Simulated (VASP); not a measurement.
Calculation: r2SCAN meta-GGA, VASP's PBE PAW potentials (set 64) (plane waves; VASP 6.6.1).

Input for VASP

File KPOINTS:
```
Automatic mesh
0
Gamma
6 6 2
0 0 0
```

**INCAR**
```
# general
SYSTEM   =  InSe
PREC     =  Accurate
ENCUT    =  400
LREAL    =  .False.
LASPH    =  .True.

# electronic loop
EDIFF    =  1E-6
NELM     =  100
ALGO     =  Normal   # blocked Davidson
LMAXMIX  =  4   # l cut-off of mixed one-centre charges
LMIXTAU  =  .True.

# smearing
ISMEAR   =  0   # Gaussian
SIGMA    =  0.05   # width (eV)

# functional
METAGGA  =  R2SCAN

# ions
IBRION   =  2   # conjugate gradients
NSW      =  60   # most ionic steps
ISIF     =  3   # ions, shape and volume
EDIFFG   =  -0.02   # ionic stop

# output
LWAVE    =  .False.
LCHARG   =  .False.
```

**POSCAR**
```
InSe
1
    4.0139364809     0.0000000000    -0.0000000000
   -2.0069682404     3.4761711034     0.0000000000
   -0.0000000000    -0.0000000000    17.3563797723
In Se
4 4
Direct
  0.3333330000   0.6666670000   0.3297144456
  0.6666670000   0.3333330000   0.6702855544
  0.6666670000   0.3333330000   0.8297144456
  0.3333330000   0.6666670000   0.1702855544
  0.3333330000   0.6666670000   0.5970102776
  0.6666670000   0.3333330000   0.4029897224
  0.6666670000   0.3333330000   0.0970102776
  0.3333330000   0.6666670000   0.9029897224
```

POTCAR, in this order: In_d Se (PBE.64 set). Program: vasp_std.

The run wrote:

### OUTCAR
```
 ion  position               nearest neighbor table
   1  0.333  0.667  0.330-   6 2.64   6 2.64   6 2.64   4 2.77
   2  0.667  0.333  0.670-   5 2.64   5 2.64   5 2.64   3 2.77
   3  0.667  0.333  0.830-   8 2.64   8 2.64   8 2.64   2 2.77
   4  0.333  0.667  0.170-   7 2.64   7 2.64   7 2.64   1 2.77
   5  0.333  0.667  0.597-   2 2.64   2 2.64   2 2.64
   6  0.667  0.333  0.403-   1 2.64   1 2.64   1 2.64
   7  0.667  0.333  0.097-   4 2.64   4 2.64   4 2.64
   8  0.333  0.667  0.903-   3 2.64   3 2.64   3 2.64
  LATTYP: Found a hexagonal cell.
 ALAT       =     4.0139364809
 C/A-ratio  =     4.3240295044
 Subroutine PRICEL returns:
 Original cell was already a primitive cell.
 Subroutine GETGRP returns: Found 24 space group operations
The static configuration has the point symmetry D_3d.
 The point group associated with its full space group is D_6h.
The dynamic configuration has the point symmetry D_3d.
 Subroutine INISYM returns: Found 24 space group operations
 Subroutine IBZKPT returns following result:
 Found     14 irreducible k-points:

 Following reciprocal coordinates:
            Coordinates               Weight
  0.000000  0.000000  0.000000      1.000000
  0.166667  0.000000  0.000000      6.000000
  0.333333  0.000000  0.000000      6.000000
  0.500000  0.000000  0.000000      3.000000
  0.166667  0.166667  0.000000      6.000000
  0.333333  0.166667  0.000000     12.000000
  0.333333  0.333333  0.000000      2.000000
  0.000000  0.000000  0.500000      1.000000
  0.166667  0.000000  0.500000      6.000000
  0.333333  0.000000  0.500000      6.000000
  0.500000  0.000000  0.500000      3.000000
  0.166667  0.166667  0.500000      6.000000
  0.333333  0.166667  0.500000     12.000000
  0.333333  0.333333  0.500000      2.000000
   k-points           NKPTS =     14   k-points in BZ     NKDIM =     14   number of bands    NBANDS=     45
   number of dos      NEDOS =    301   number of ions     NIONS =      8
...
```

**OSZICAR**
```
...
DAV:  48    -0.152935037920E+03   -0.20258E-03   -0.33747E-04  1318   0.105E-01    0.581E-02
DAV:  49    -0.152935044886E+03   -0.69660E-05   -0.11991E-04  1542   0.636E-02    0.560E-02
DAV:  50    -0.152935041483E+03    0.34037E-05   -0.20981E-05  1326   0.292E-02    0.483E-02
DAV:  51    -0.152934978858E+03    0.62625E-04   -0.61088E-05  1486   0.619E-02    0.335E-02
DAV:  52    -0.152934991923E+03   -0.13065E-04   -0.14589E-04  1270   0.704E-02    0.471E-02
DAV:  53    -0.152935097648E+03   -0.10572E-03   -0.38332E-05  1270   0.369E-02    0.465E-02
DAV:  54    -0.152935099456E+03   -0.18079E-05   -0.40923E-06  1046   0.150E-02    0.461E-02
DAV:  55    -0.152935098345E+03    0.11110E-05   -0.10366E-05  1046   0.230E-02    0.318E-02
DAV:  56    -0.152935092181E+03    0.61634E-05   -0.93403E-06  1060   0.264E-02    0.366E-02
DAV:  57    -0.152935096497E+03   -0.43157E-05   -0.23755E-06   978   0.107E-02    0.366E-02
DAV:  58    -0.152935094577E+03    0.19197E-05   -0.52660E-07   736   0.618E-03    0.365E-02
DAV:  59    -0.152935095317E+03   -0.73983E-06   -0.76953E-06  1056   0.180E-02
   1 F= -.15293510E+03 E0= -.15293510E+03  d E =-.152935E+03
       N       E                     dE             d eps       ncg     rms          rms(c)
DAV:   1    -0.153186086344E+03   -0.25099E+00   -0.82967E+00  1630   0.360E+01    0.373E+00
DAV:   2    -0.152921727843E+03    0.26436E+00   -0.66605E-01  1577   0.105E+01    0.122E+00
DAV:   3    -0.152929969339E+03   -0.82415E-02   -0.14223E-01  1585   0.431E+00    0.757E-01
DAV:   4    -0.152925477380E+03    0.44920E-02   -0.20539E-02  1318   0.798E-01    0.597E-01
DAV:   5    -0.152932350202E+03   -0.68728E-02   -0.14420E-02  1366   0.734E-01    0.431E-01
DAV:   6    -0.152933011382E+03   -0.66118E-03   -0.25459E-02  1356   0.135E+00    0.240E-01
DAV:   7    -0.152940553589E+03   -0.75422E-02   -0.35899E-03  1318   0.484E-01    0.128E-01
DAV:   8    -0.152941246030E+03   -0.69244E-03   -0.71785E-04  1275   0.192E-01    0.728E-02
DAV:   9    -0.152943369403E+03   -0.21234E-02   -0.13514E-03  1280   0.254E-01    0.400E-02
DAV:  10    -0.152943515116E+03   -0.14571E-03   -0.13135E-04  1311   0.800E-02    0.299E-02
DAV:  11    -0.152943656023E+03   -0.14091E-03   -0.34854E-05  1535   0.462E-02    0.292E-02
DAV:  12    -0.152943684917E+03   -0.28895E-04   -0.12342E-05  1254   0.202E-02    0.229E-02
DAV:  13    -0.152943714399E+03   -0.29482E-04   -0.18065E-06   978   0.103E-02    0.156E-02
DAV:  14    -0.152943726129E+03   -0.11730E-04   -0.11795E-06   880   0.933E-03    0.917E-03
DAV:  15    -0.152943769886E+03   -0.43757E-04   -0.50733E-06  1066   0.141E-02    0.646E-03
DAV:  16    -0.152943775830E+03   -0.59439E-05   -0.29252E-06   974   0.120E-02    0.551E-03
DAV:  17    -0.152943778089E+03   -0.22592E-05   -0.15920E-07   730   0.431E-03    0.306E-03
DAV:  18    -0.152943777723E+03    0.36597E-06   -0.11774E-07   715   0.325E-03
   2 F= -.15294378E+03 E0= -.15294378E+03  d E =-.868241E-02
       N       E                     dE             d eps       ncg     rms          rms(c)
DAV:   1    -0.152960065249E+03   -0.16287E-01   -0.50375E-01  1628   0.859E+00    0.984E-01
DAV:   2    -0.152940221397E+03    0.19844E-01   -0.44842E-02  1544   0.280E+00    0.300E-01
DAV:   3    -0.152943487097E+03   -0.32657E-02   -0.83352E-03  1492   0.103E+00    0.185E-01
DAV:   4    -0.152942663734E+03    0.82336E-03   -0.17448E-03  1590   0.254E-01    0.130E-01
DAV:   5    -0.152943830957E+03   -0.11672E-02   -0.16572E-03  1265   0.248E-01    0.754E-02
DAV:   6    -0.152944265450E+03   -0.43449E-03   -0.15032E-03  1356   0.342E-01    0.417E-02
DAV:   7    -0.152944522078E+03   -0.25663E-03   -0.12165E-04  1270   0.871E-02    0.256E-02
DAV:   8    -0.152944599365E+03   -0.77288E-04   -0.14753E-05  1178   0.240E-02    0.233E-02
DAV:   9    -0.152944736195E+03   -0.13683E-03   -0.62350E-05  1270   0.517E-02    0.251E-02
DAV:  10    -0.152944755826E+03   -0.19631E-04   -0.74047E-06  1197   0.201E-02    0.955E-03
DAV:  11    -0.152944756699E+03   -0.87256E-06   -0.54315E-07   795   0.675E-03
   3 F= -.15294476E+03 E0= -.15294476E+03  d E =-.966138E-02
       N       E                     dE             d eps       ncg     rms          rms(c)
DAV:   1    -0.152944875685E+03   -0.11986E-03   -0.35286E-03  1638   0.725E-01    0.799E-02
DAV:   2    -0.152944768281E+03    0.10740E-03   -0.30193E-04  1554   0.226E-01    0.246E-02
DAV:   3    -0.152944774179E+03   -0.58980E-05   -0.56283E-05  1588   0.844E-02    0.160E-02
DAV:   4    -0.152944765144E+03    0.90350E-05   -0.92853E-06  1302   0.185E-02    0.117E-02
DAV:   5    -0.152944773154E+03   -0.80102E-05   -0.75777E-06  1062   0.185E-02    0.696E-03
DAV:   6    -0.152944756739E+03    0.16415E-04   -0.12389E-05  1270   0.321E-02    0.375E-03
DAV:   7    -0.152944764359E+03   -0.76202E-05   -0.81509E-07   774   0.858E-03    0.264E-03
DAV:   8    -0.152944759934E+03    0.44250E-05   -0.32487E-07   702   0.608E-03    0.106E-03
DAV:   9    -0.152944767014E+03   -0.70798E-05   -0.42142E-07   710   0.713E-03    0.418E-04
DAV:  10    -0.152944766101E+03    0.91260E-06   -0.77655E-08   645   0.290E-03
   4 F= -.15294477E+03 E0= -.15294477E+03  d E =-.967078E-02
       N       E                     dE             d eps       ncg     rms          rms(c)
DAV:   1    -0.152942627401E+03    0.21396E-02   -0.66357E-01  1492   0.360E+00    0.359E-01
DAV:   2    -0.152946075343E+03   -0.34479E-02   -0.31383E-02  1729   0.107E+00    0.133E-01
DAV:   3    -0.152946410456E+03   -0.33511E-03   -0.86200E-04  1506   0.246E-01    0.986E-02
DAV:   4    -0.152946356030E+03    0.54426E-04   -0.20034E-04  1681   0.123E-01    0.521E-02
DAV:   5    -0.152946418891E+03   -0.62861E-04   -0.15883E-04  1377   0.855E-02    0.225E-02
DAV:   6    -0.152946393847E+03    0.25044E-04   -0.63932E-05  1305   0.555E-02    0.128E-02
DAV:   7    -0.152946431102E+03   -0.37254E-04   -0.29764E-05  1305   0.403E-02    0.302E-03
DAV:   8    -0.152946438584E+03   -0.74820E-05   -0.65958E-06  1061   0.185E-02    0.543E-03
DAV:   9    -0.152946439393E+03   -0.80893E-06   -0.52551E-07   898   0.622E-03
   5 F= -.15294644E+03 E0= -.15294644E+03  d E =-.167329E-02
       N       E                     dE             d eps       ncg     rms          rms(c)
DAV:   1    -0.152946361438E+03    0.77146E-04   -0.19776E-02  1497   0.617E-01    0.601E-02
DAV:   2    -0.152946462263E+03   -0.10083E-03   -0.93493E-04  1752   0.191E-01    0.221E-02
DAV:   3    -0.152946475286E+03   -0.13023E-04   -0.25469E-05  1527   0.414E-02    0.168E-02
DAV:   4    -0.152946473804E+03    0.14816E-05   -0.43434E-06  1094   0.195E-02    0.931E-03
DAV:   5    -0.152946476062E+03   -0.22573E-05   -0.58011E-06  1225   0.134E-02    0.410E-03
DAV:   6    -0.152946475452E+03    0.61013E-06   -0.17627E-06   947   0.946E-03
   6 F= -.15294648E+03 E0= -.15294648E+03  d E =-.170935E-02
       N       E                     dE             d eps       ncg     rms          rms(c)
DAV:   1    -0.152948478754E+03   -0.20027E-02   -0.70432E-02  1321   0.157E+00    0.233E-01
DAV:   2    -0.152947313957E+03    0.11648E-02   -0.39783E-03  1707   0.718E-01    0.136E-01
DAV:   3    -0.152946927107E+03    0.38685E-03   -0.78040E-04  1693   0.233E-01    0.607E-02
DAV:   4    -0.152946849044E+03    0.78063E-04   -0.27955E-04  1714   0.115E-01    0.248E-02
DAV:   5    -0.152946867761E+03   -0.18717E-04   -0.96472E-05  1378   0.725E-02    0.182E-02
DAV:   6    -0.152946867917E+03   -0.15552E-06   -0.24869E-05  1347   0.349E-02    0.697E-03
DAV:   7    -0.152946876634E+03   -0.87174E-05   -0.30639E-06  1246   0.116E-02    0.677E-03
DAV:   8    -0.152946874646E+03    0.19883E-05   -0.36205E-07   741   0.506E-03    0.509E-03
DAV:   9    -0.152946877522E+03   -0.28758E-05   -0.46694E-07   710   0.632E-03    0.207E-03
DAV:  10    -0.152946874130E+03    0.33917E-05   -0.17434E-07   700   0.439E-03    0.290E-04
DAV:  11    -0.152946875006E+03   -0.87625E-06   -0.44400E-08   705   0.211E-03
   7 F= -.15294688E+03 E0= -.15294688E+03  d E =-.399555E-03
```

### OUTCAR
```
------------------------ aborting loop because EDIFF is reached ----------------------------------------
  FORCE on cell =-STRESS in cart. coord.  units (eV):
  Direction    XX          YY          ZZ          XY          YZ          ZX
  --------------------------------------------------------------------------------------
  Total        0.0435273      0.0435273     -0.0855922      0.0000000     -0.0000000     -0.0000000
  in kB        0.2831867      0.2831867     -0.5568595      0.0000000     -0.0000000     -0.0000000
  external PRESSURE =       0.0031713 kB  Pullay stress =       0.0000000 kB
  volume of cell :      246.26
      direct lattice vectors                 reciprocal lattice vectors
     4.040754992  0.000000000 -0.000000000     0.247478504  0.142881775  0.000000000
    -2.020377496  3.499396618 -0.000000000    -0.000000000  0.285763550 -0.000000000
    -0.000000000  0.000000000 17.415800543     0.000000000  0.000000000  0.057419123
 POSITION                                       TOTAL-FORCE (eV/Angst)
 -----------------------------------------------------------------------------------
     -0.00000      2.33293      5.75360        -0.000000     -0.000000     -0.003814
      2.02038      1.16646     11.66220         0.000000      0.000000      0.003814
      2.02038      1.16646     14.46150         0.000000      0.000000     -0.003814
     -0.00000      2.33293      2.95430        -0.000000     -0.000000      0.003814
     -0.00000      2.33293     10.40025        -0.000000      0.000000     -0.000566
      2.02038      1.16646      7.01555         0.000000     -0.000000      0.000566
      2.02038      1.16646      1.69235         0.000000     -0.000000     -0.000566
     -0.00000      2.33293     15.72345        -0.000000      0.000000      0.000566
 -----------------------------------------------------------------------------------
    total drift:                               -0.002092      0.001208     -0.000637
  FREE ENERGIE OF THE ION-ELECTRON SYSTEM (eV)
  ---------------------------------------------------
  free  energy   TOTEN  =      -152.9468750064 eV

  energy  without entropy=     -152.9468750064  energy(sigma->0) =     -152.94687501

 reached required accuracy - stopping structural energy minimisation
```
(Selected blocks of OUTCAR.)

**CONTCAR**
```
InSe
   1.00000000000000
     4.0407549919219807    0.0000000000003865   -0.0000000000000000
    -2.0203774959103216    3.4993966180814620   -0.0000000000000000
    -0.0000000000000000    0.0000000000000000   17.4158005430926188
  In              Se
     4     4
Direct
     0.3333330000000032    0.6666669999999968    0.3303664365626334
     0.6666669999999968    0.3333330000000032    0.6696335634373666
     0.6666669999999968    0.3333330000000032    0.8303664365626334
     0.3333330000000032    0.6666669999999968    0.1696335634373666
     0.3333330000000032    0.6666669999999968    0.5971730291832756
     0.6666669999999968    0.3333330000000032    0.4028269708167245
     0.6666669999999968    0.3333330000000032    0.0971730291832755
     0.3333330000000032    0.6666669999999968    0.9028269708167244
```

The structure comes from a computed database's InSe entry (P6_3/mmc). This run relaxes it. InSe is layered, and r2SCAN without a dispersion correction lacks long-range van der Waals attraction, so the layer spacing, and with it c, is less certain than the bonds within the layers. Symmetry was kept, so distortions that lower it aren't found. The start is the result of an earlier pass.
